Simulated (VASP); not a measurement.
# Cs3Sb (Fm-3m) in VASP: G0W0 quasiparticle levels with r2SCAN

Aim: the G0W0 quasiparticle levels of Cs3Sb with r2SCAN.

Program: VASP 6.6.1. These are calculated values, not measurements. Logs are shortened: lines on timing, memory, paths and dates and some standing lists are left out, and cuts for length are marked.

### 1 The cell of the first run

The structure is cubic, space group Fm-3m (No. 225). The conventional cell has a = 9.215 Å, b = 9.215 Å, c = 9.215 Å, α = 90.00°, β = 90.00°, γ = 90.00°. Cs (site symmetry -43m) has 10 Cs at 3.99 to 4.61 Å and 4 Sb at 3.99 Å within 5.2 Å. Within 5.2 Å of Cs (site symmetry m-3m) lie 8 Cs at 3.99 Å and 6 Sb at 4.61 Å. Sb (site symmetry m-3m) has 14 Cs at 3.99 to 4.61 Å within 5.2 Å.

### 2 G0W0 quasiparticle levels, r2SCAN

POSCAR

```
Cs3Sb
1.0
    0.0000000000      4.6072857452      4.6072857452
    4.6072857452      0.0000000000      4.6072857452
    4.6072857452      4.6072857452      0.0000000000
Cs Sb
3 1
Direct
    0.2500000000      0.2500000000      0.2500000000
    0.7500000000      0.7500000000      0.7500000000
    0.5000000000      0.5000000000      0.5000000000
    0.0000000000      0.0000000000      0.0000000000
```

INCAR.step1

```
PREC = Accurate ; ENCUT = 500
EDIFF = 1E-8 ; ISMEAR = 0
SIGMA = 0.01 ; LREAL = F
LASPH = T ; NELM = 100
ALGO = Normal ; LWAVE = T
LCHARG = F ; METAGGA = R2SCAN
LMIXTAU = T
```

INCAR.step2

```
PREC = Accurate ; ENCUT = 500
EDIFF = 1E-8 ; ISMEAR = 0
SIGMA = 0.01 ; LREAL = F
LASPH = T ; NELM = 1
ALGO = Exact ; LWAVE = T
LCHARG = F ; METAGGA = R2SCAN
LMIXTAU = T ; NBANDS = 756
LOPTICS = T ; ISTART = 1
```

INCAR.step3

```
PREC = Accurate ; ENCUT = 500
EDIFF = 1E-8 ; ISMEAR = 0
SIGMA = 0.01 ; LREAL = F
LASPH = T ; ALGO = EVGW0
LWAVE = F ; LCHARG = F
METAGGA = R2SCAN ; LMIXTAU = T
NELMGW = 1 ; NBANDS = 756
ENCUTGW = 140.0 ; NOMEGA = 48
PRECFOCK = Fast ; ISTART = 1
NBANDSGW = 29
```

KPOINTS

```
regular mesh
0
Gamma
  2 2 2
```

Potentials or basis: VASP PAW PBE potentials, release 64 (Cs_sv_GW, Sb_d_GW).

Run with:

```console
> cat potpaw_PBE.64/Cs_sv_GW/POTCAR potpaw_PBE.64/Sb_d_GW/POTCAR > POTCAR
> cp INCAR.step1 INCAR
> mpirun -np 1 vasp_std > vasp.out
> cp INCAR.step2 INCAR
> mpirun -np 1 vasp_std > vasp.out
> cp INCAR.step3 INCAR
> mpirun -np 1 vasp_std > vasp.out
```

OUTCAR:

```text
PREC = Accurate
   ENCUT = 500
   EDIFF = 1E-8
   ISMEAR = 0
   LREAL = F
   LASPH = T
   METAGGA = R2SCAN
   NELMGW = 1
   ENCUTGW = 140.0
   PRECFOCK = Fast
   ISTART = 1

 ion  position               nearest neighbor table
   1  0.250  0.250  0.250-
   2  0.750  0.750  0.750-
   3  0.500  0.500  0.500-
   4  0.000  0.000  0.000-

  LATTYP: Found a face centered cubic cell.
 ALAT       =     9.2145714904

  Lattice vectors:

 A1 = (   0.0000000000,   4.6072857452,   4.6072857452)
 A2 = (   4.6072857452,   0.0000000000,   4.6072857452)
 A3 = (   4.6072857452,   4.6072857452,   0.0000000000)

Analysis of symmetry for initial positions (statically):
=====================================================================
 Subroutine PRICEL returns:
 Original cell was already a primitive cell.

 Routine SETGRP: Setting up the symmetry group for a
 face centered cubic supercell.

 Subroutine GETGRP returns: Found 48 space group operations
 (whereof 48 operations were pure point group operations)
 out of a pool of 48 trial point group operations.

The static configuration has the point symmetry O_h .

Analysis of symmetry for dynamics (positions and initial velocities):
=====================================================================
 Subroutine PRICEL returns:
 Original cell was already a primitive cell.

 Routine SETGRP: Setting up the symmetry group for a
 face centered cubic supercell.

 Subroutine GETGRP returns: Found 48 space group operations
 (whereof 48 operations were pure point group operations)
 out of a pool of 48 trial point group operations.

The dynamic configuration has the point symmetry O_h .

 Subroutine INISYM returns: Found 48 space group operations
 (whereof 48 operations are pure point group operations),
 and found     1 'primitive' translations

----------------------------------------------------------------------------------------

                                     Primitive cell

  volume of cell :     195.5985

  direct lattice vectors                    reciprocal lattice vectors
     0.000000000  4.607285745  4.607285745    -0.108523766  0.108523766  0.108523766
[... 31 lines left out ...]
     0.054261883 -0.054261883  0.054261883     0.000000000  0.500000000  0.000000000
     0.054261883  0.054261883 -0.054261883     0.000000000  0.000000000  0.500000000

  Length of vectors
     0.093984338  0.093984338  0.093984338

  Shift w.r.t. Gamma in fractional coordinates (k-lattice)
     0.000000000  0.000000000  0.000000000

 Subroutine IBZKPT returns following result:
 ===========================================

 Found      3 irreducible k-points:

 Following reciprocal coordinates:
            Coordinates               Weight
  0.000000  0.000000  0.000000      1.000000
  0.500000  0.000000  0.000000      4.000000
  0.500000  0.500000  0.000000      3.000000
   k-points           NKPTS =      3   k-points in BZ     NKDIM =      8   number of bands    NBANDS=    756
   number of dos      NEDOS =    301   number of ions     NIONS =      4
   total plane-waves  NPLWV = 110592
   dimension x,y,z NGX =    48 NGY =   48 NGZ =   48
   dimension x,y,z NGXF=    96 NGYF=   96 NGZF=   96
   ions per type =               3   1
   NGX,Y,Z   is equivalent  to a cutoff of  12.25, 12.25, 12.25 a.u.
   NGXF,Y,Z  is equivalent  to a cutoff of  24.49, 24.49, 24.49 a.u.
 SYSTEM =  unknown system
   PREC   = accura    normal or accurate (medium, high low for compatibility)
   ISTART =      1    job   : 0-new  1-cont  2-samecut
   ICHARG =      0    charge: 1-file 2-atom 10-const
   ISPIN  =      1    spin polarized calculation?
   LNONCOLLINEAR =      F non collinear calculations
   LSORBIT =      F    spin-orbit coupling
   LASPH  =      T    aspherical Exc in radial PAW
   ENCUT  =  500.0 eV  36.75 Ry    6.06 a.u.  11.88 11.88 11.88*2*pi/ulx,y,z
   NELM   =     60;   NELMIN=  2; NELMDL=  0     # of ELM steps
   EDIFF  = 0.1E-07   stopping-criterion for ELM
   LREAL  =      F    real-space projection
   EDIFFG = 0.1E-06   stopping-criterion for IOM
   NSW    =      0    number of steps for IOM
   IBRION =     -1    ionic relax: 0-MD 1-quasi-New 2-CG
   NFREE  =      0    steps in history (QN), initial steepest desc. (CG)
   ISIF   =      0    stress and relaxation
   ISYM   =      3    0-nonsym 1-usesym 2-fastsym
   POTIM  = 0.5000    time-step for ionic-motion
   TEBEG  =    0.0;   TEEND  =   0.0 temperature during run
   PSTRESS=    0.0 pullay stress
   NELECT =      42.0000    total number of electrons
   NUPDOWN=      -1.0000    fix difference up-down
   EMIN   =  10.00;   EMAX   =-10.00  energy-range for DOS
   EFERMI =   0.00;   METHOD = LEGACY
   ISMEAR =     0;   SIGMA  =   0.01  broadening in eV -4-tet -1-fermi 0-gaus
   EFERMI_NEDOS =   21; number of points for ismear=-14 and -15
   IALGO  =     38    algorithm
   IMIX   =      4    mixing-type and parameters
     AMIX     =   0.40;   BMIX     =  1.00
     AMIX_MAG =   1.60;   BMIX_MAG =  1.00
  volume/ion in A,a.u.               =      48.90       329.99
  Fermi-wavevector in a.u.,A,eV,Ry     =   0.980324  1.852543 13.075666  0.961034
  Thomas-Fermi vector in A             =   2.111245
   LORBIT       =      0    0 simple, 1 ext, 2 COOP (PROOUT), +10 PAW based schemes
   METAGGA = R2SCAN    functional components
   LHFCALC =     T    Hartree Fock is set to
   PRECFOCK=fast      Normal, Fast or Accurate (Low or Medium for compatibility)
   ENCUT4O =  -1.0   cutoff for four orbital integrals eV
   NKREDX  =     1    reduce k-point grid by
   NKREDY  =     1    reduce k-point grid by
   NKREDZ  =     1    reduce k-point grid by
   AEXX    =    1.0000 exact exchange contribution
   HFSCREEN=    0.0000 screening length (either q_TF or 0.3 A-1)
   HFSCREENC=   0.0000 screening length for correlation (either q_TF or 0.3 A-1)
   ENCUTFOCK=  -1.0 apply spherical cutoff to Coloumb kernel
   IVDW    =     0    specifies the selected vdW correction
   LEPSILON=     F    determine dielectric tensor
   LRPA    =     F    only Hartree local field effects (RPA)
   LRPAFORCE           =     F    calculate RPA forces
   ENCUTGW             = 140.0    cutoff for response function in eV
   ENCUTGWSOFT         = 112.0    soft cutoff for Coulomb kernel in GW response function in eV
   ENCUTLF             =  -1.0    cutoff for local field effects
   NELMGW              =     1    number of iterations in solving QP/BSE equation
   NELMHF              =     1    number of iterations in the inner HF iteration
   NKREDLFX            =     1    NKREDLFY  =   1   NKREDLFZ  =   1
 non-spin polarized calculation
 Gauss-broadening in eV      SIGMA  =   0.01
  energy-cutoff  :      500.00
  volume of cell :      195.60
 maximum number of plane-waves:      4992
 NGX is ok and might be reduce to    48
  NGX = 28; NGY = 28; NGZ = 28
   NGX = 23   NGY = 23   NGZ = 23
 maximum number of plane-waves:       754
 NGX is ok and might be reduce to    28

 QP shifts <psi_nk| G(iteration)W_0 |psi_nk>: iteration 1
 for sc-GW calculations column KS-energies equals QP-energies in previous step
 and V_xc(KS)=  KS-energies - (<T + V_ion + V_H > + <T+V_H+V_ion>^1  + <V_x>^1)

 k-point   1 :       0.0000    0.0000    0.0000
  band No.  KS-energies  QP-energies   sigma(KS)   V_xc(KS)     V^pw_x(r,r')   Z            occupation Imag(sigma)

      1     -24.2940     -26.1059     -22.3241     -19.5145     -28.9919       0.6449       2.0000       0.7210
      2     -24.2940     -26.1059     -22.3241     -19.5145     -28.9919       0.6449       2.0000       0.7210
      3     -24.2940     -26.1059     -22.3241     -19.5145     -28.9919       0.6449       2.0000       0.7210
      4     -24.2900     -26.1001     -22.3186     -19.5160     -28.9963       0.6458       2.0000       0.7261
      5     -24.2900     -26.1001     -22.3186     -19.5160     -28.9963       0.6458       2.0000       0.7261
      6     -21.2700     -21.3958     -15.2062     -15.0002     -22.7065       0.6110       2.0000       1.3946
[... 87 lines left out ...]
     28       6.6323       6.6786      -7.8124      -7.8752      -3.9139       0.7379       0.0000      -0.2134
     29       8.0999       8.1378      -8.6021      -8.6538      -4.4242       0.7351       0.0000      -0.3050
```

Run time: 26 min. Hardware: 1 thread of Intel Xeon Platinum 8124M at 3.00GHz (Skylake/Cascade Lake), shared host; peak memory 3.1 GiB.

Results:

```
Quasiparticle gap                                   : 1.62 eV
Least direct quasiparticle gap                      : 2.01 eV
Band gap of the starting levels on the mesh         : 1.22 eV
Least direct gap of the starting levels on the mesh : 1.44 eV
```

Caveat: the k points lie up to 0.59 Å⁻¹ apart; bands, screening cutoff and mesh are small and nothing is extrapolated, so the quasiparticle values aren't converged; spin-orbit coupling is left out, which moves the levels of the heavy elements.
